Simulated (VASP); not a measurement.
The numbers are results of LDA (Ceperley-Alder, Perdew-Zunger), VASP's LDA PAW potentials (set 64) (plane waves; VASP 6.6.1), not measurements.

VASP input:

### INCAR
```
# general
SYSTEM   =  IrO2
PREC     =  Accurate
ENCUT    =  520
LREAL    =  F   # projection in real space or not
LASPH    =  T
ICHARG   =  11

# electronic loop
EDIFF    =  1E-7   # SCF stop (eV)
NELM     =  100
ALGO     =  Normal   # blocked Davidson
LMAXMIX  =  6   # l cut-off of mixed one-centre charges

# smearing
ISMEAR   =  0
SIGMA    =  0.05

# output
LWAVE    =  F
LCHARG   =  F
LORBIT   =  11   # lm-projected
```

KPOINTS:
```
k-points along high-symmetry lines
10
Line-mode
Reciprocal
  0.000000   0.000000   0.000000 ! GAMMA
  0.000000   0.500000   0.000000 ! X

  0.000000   0.500000   0.000000 ! X
  0.500000   0.500000   0.000000 ! M

  0.500000   0.500000   0.000000 ! M
  0.000000   0.000000   0.000000 ! GAMMA

  0.000000   0.000000   0.000000 ! GAMMA
  0.000000   0.000000   0.500000 ! Z

  0.000000   0.000000   0.500000 ! Z
  0.000000   0.500000   0.500000 ! R

  0.000000   0.500000   0.500000 ! R
  0.500000   0.500000   0.500000 ! A

  0.500000   0.500000   0.500000 ! A
  0.000000   0.000000   0.500000 ! Z

  0.000000   0.500000   0.000000 ! X
  0.000000   0.500000   0.500000 ! R

  0.500000   0.500000   0.000000 ! M
  0.500000   0.500000   0.500000 ! A
```

File POSCAR:
```
IrO2
1
    4.4524610214     0.0000000000     0.0000000000
    0.0000000000     4.4524610214     0.0000000000
    0.0000000000     0.0000000000     3.1477611500
Ir O
2 4
Direct
  0.0000000000   0.0000000000   0.0000000000
  0.5000000000   0.5000000000   0.5000000000
  0.3089411369   0.3089411369   0.0000000000
  0.8089411369   0.1910588631   0.5000000000
  0.1910588631   0.8089411369   0.5000000000
  0.6910588631   0.6910588631   0.0000000000
```

POTCAR, in this order: Ir O (LDA.64 set). Program: vasp_std. Read from the step before: CHGCAR.

Output of the run:

OUTCAR:
```
 ion  position               nearest neighbor table
   1  0.000  0.000  0.000-   3 1.95   6 1.95   5 1.98   4 1.98   4 1.98   5 1.98
   2  0.500  0.500  0.500-   4 1.95   5 1.95   3 1.98   6 1.98   3 1.98   6 1.98
   3  0.309  0.309  0.000-   1 1.95   2 1.98   2 1.98
   4  0.809  0.191  0.500-   2 1.95   1 1.98   1 1.98
   5  0.191  0.809  0.500-   2 1.95   1 1.98   1 1.98
   6  0.691  0.691  0.000-   1 1.95   2 1.98   2 1.98
  LATTYP: Found a simple tetragonal cell.
 ALAT       =     4.4524610214
 C/A-ratio  =     0.7069710739
 Subroutine PRICEL returns:
 Original cell was already a primitive cell.
 Subroutine GETGRP returns: Found 16 space group operations
The static configuration has the point symmetry D_2h.
 The point group associated with its full space group is D_4h.
The dynamic configuration has the point symmetry D_2h.
 Subroutine INISYM returns: Found 16 space group operations
   k-points           NKPTS =     90   k-points in BZ     NKDIM =     90   number of bands    NBANDS=     25
   number of dos      NEDOS =    301   number of ions     NIONS =      6
   total plane-waves  NPLWV =  31104
   dimension x,y,z NGX =    36 NGY =   36 NGZ =   24
   dimension x,y,z NGXF=    72 NGYF=   72 NGZF=   48
   ions per type =               2   4
   PREC   = accura    normal or accurate (medium, high low for compatibility)
   ISTART =      0    job   : 0-new  1-cont  2-samecut
   ICHARG =     11    charge: 1-file 2-atom 10-const
   ISPIN  =      1    spin polarized calculation?
   LNONCOLLINEAR =      F non collinear calculations
   LSORBIT =      F    spin-orbit coupling
   INIWAV =      1    electr: 0-lowe 1-rand  2-diag
   ENCUT  =  520.0 eV  38.22 Ry    6.18 a.u.   8.28  8.28  5.85*2*pi/ulx,y,z
   NELM   =    100;   NELMIN=  2; NELMDL= -5     # of ELM steps
   EDIFF  = 0.1E-06   stopping-criterion for ELM
   LREAL  =      F    real-space projection
   NLSPLINE    = F    spline interpolate recip. space projectors
   LMAXMIX     =    6 max onsite mixed and CHGCAR
   VOSKOWN=      0    Vosko Wilk Nusair interpolation
   EDIFFG = 0.1E-05   stopping-criterion for IOM
   NSW    =      0    number of steps for IOM
   NBLOCK =      1;   KBLOCK =      1    inner block; outer block
   IBRION =     -1    ionic relax: 0-MD 1-quasi-New 2-CG
   NFREE  =      0    steps in history (QN), initial steepest desc. (CG)
   ISIF   =      2    stress and relaxation
   ISYM   =      2    0-nonsym 1-usesym 2-fastsym
   TEIN   =    0.0    initial temperature
   TEBEG  =    0.0;   TEEND  =   0.0 temperature during run
   SMASS  =  -3.00    Nose mass-parameter (am)
   PSTRESS=    0.0 pullay stress
   NELECT =      42.0000    total number of electrons
   EFERMI =   0.00;   METHOD = LEGACY
   ISMEAR =     0;   SIGMA  =   0.05  broadening in eV -4-tet -1-fermi 0-gaus
   IALGO  =     38    algorithm
   LDIAG  =      T    sub-space diagonalisation (order eigenvalues)
   IMIX   =      4    mixing-type and parameters
     AMIX     =   0.40;   BMIX     =  1.00
     AMIX_MAG =   1.60;   BMIX_MAG =  1.00
     AMIN     =   0.10
   GGA     = CA    functional components
   VOSKOWN =     0    Vosko Wilk Nusair interpolation
   LHFCALC =     F    Hartree Fock is set to
   LHFONE  =     F    Hartree Fock one center treatment
   AEXX    =    0.0000 exact exchange contribution
   IVDW    =     0    specifies the selected vdW correction
   LEPSILON=     F    determine dielectric tensor
   LRPA    =     F    only Hartree local field effects (RPA)
  energy-cutoff  :      520.00
  volume of cell :       62.40
      direct lattice vectors                 reciprocal lattice vectors
     4.452461021  0.000000000  0.000000000     0.224594891  0.000000000  0.000000000
     0.000000000  4.452461021  0.000000000     0.000000000  0.224594891  0.000000000
     0.000000000  0.000000000  3.147761150     0.000000000  0.000000000  0.317686112
 k-point     1 :   0.0000 0.0000 0.0000  plane waves:    1687
 k-point     2 :   0.0000 0.0556 0.0000  plane waves:    1687
 k-point     3 :   0.0000 0.1111 0.0000  plane waves:    1677
 k-point     4 :   0.0000 0.1667 0.0000  plane waves:    1677
...
```

**OSZICAR**
```
       N       E                     dE             d eps       ncg     rms          rms(c)
DAV:   1     0.463430426861E+03    0.46343E+03   -0.21436E+04  4500   0.168E+03
DAV:   2     0.179263410464E+01   -0.46164E+03   -0.45224E+03  4635   0.477E+02
DAV:   3    -0.471249038417E+02   -0.48918E+02   -0.46960E+02  6159   0.154E+02
DAV:   4    -0.489433412014E+02   -0.18184E+01   -0.18064E+01  5369   0.311E+01
DAV:   5    -0.490027406807E+02   -0.59399E-01   -0.59314E-01  6397   0.514E+00
DAV:   6    -0.490039777412E+02   -0.12371E-02   -0.12359E-02  5805   0.644E-01
DAV:   7    -0.490040092768E+02   -0.31536E-04   -0.31532E-04  6626   0.920E-02
DAV:   8    -0.490040099669E+02   -0.69006E-06   -0.68991E-06  5655   0.106E-02
DAV:   9    -0.490040099998E+02   -0.32896E-07   -0.32482E-07  4591   0.178E-03
   1 F= -.49004010E+02 E0= -.49002646E+02  d E =-.272884E-02
```

**OUTCAR**
```
 val. band max:        6.4844781448   @ k =   0.3333   0.5000   0.0000

 cond. band min:       6.5089276803   @ k =   0.3889   0.3889   0.5000



 k-point     1 :       0.0000    0.0000    0.0000
  band No.  band energies     occupation
      1     -14.9041      2.00000
      2     -13.6099      2.00000
      3     -12.3811      2.00000
      4     -12.3811      2.00000
      5      -3.8316      2.00000
      6      -3.6271      2.00000
      7      -1.9684      2.00000
      8      -1.9684      2.00000
      9      -1.8854      2.00000
     10       0.9677      2.00000
     11       1.2891      2.00000
     12       1.2891      2.00000
     13       2.6251      2.00000
     14       3.3419      2.00000
     15       3.3419      2.00000
     16       3.6730      2.00000
     17       3.8219      2.00000
     18       3.8219      2.00000
     19       3.9293      2.00000
     20       3.9868      2.00000
     21       4.1165      2.00000
     22       7.2132      0.00000
     23       7.6920      0.00000
     24      10.6217      0.00000
     25      10.6710      0.00000

 k-point     2 :       0.0000    0.0556    0.0000
  band No.  band energies     occupation
      1     -14.8910      2.00000
      2     -13.6076      2.00000
      3     -12.4007      2.00000
      4     -12.3901      2.00000
      5      -3.7971      2.00000
      6      -3.6011      2.00000
      7      -1.9657      2.00000
      8      -1.9640      2.00000
      9      -1.8630      2.00000
     10       0.9538      2.00000
     11       1.2284      2.00000
     12       1.2494      2.00000
     13       2.5470      2.00000
     14       3.1983      2.00000
     15       3.2757      2.00000
     16       3.7279      2.00000
     17       3.8541      2.00000
     18       3.8988      2.00000
     19       3.9676      2.00000
     20       4.0318      2.00000
     21       4.1803      2.00000
     22       7.2691      0.00000
     23       7.6651      0.00000
     24      10.6024      0.00000
...
```

The density is held fixed in this step, so its total energy and stress have no physical meaning. Unless said otherwise, spin-orbit coupling is left out, though it shifts the bands of the heavy elements here.

The compound is IrO2 in the rutile structure. It was relaxed first.
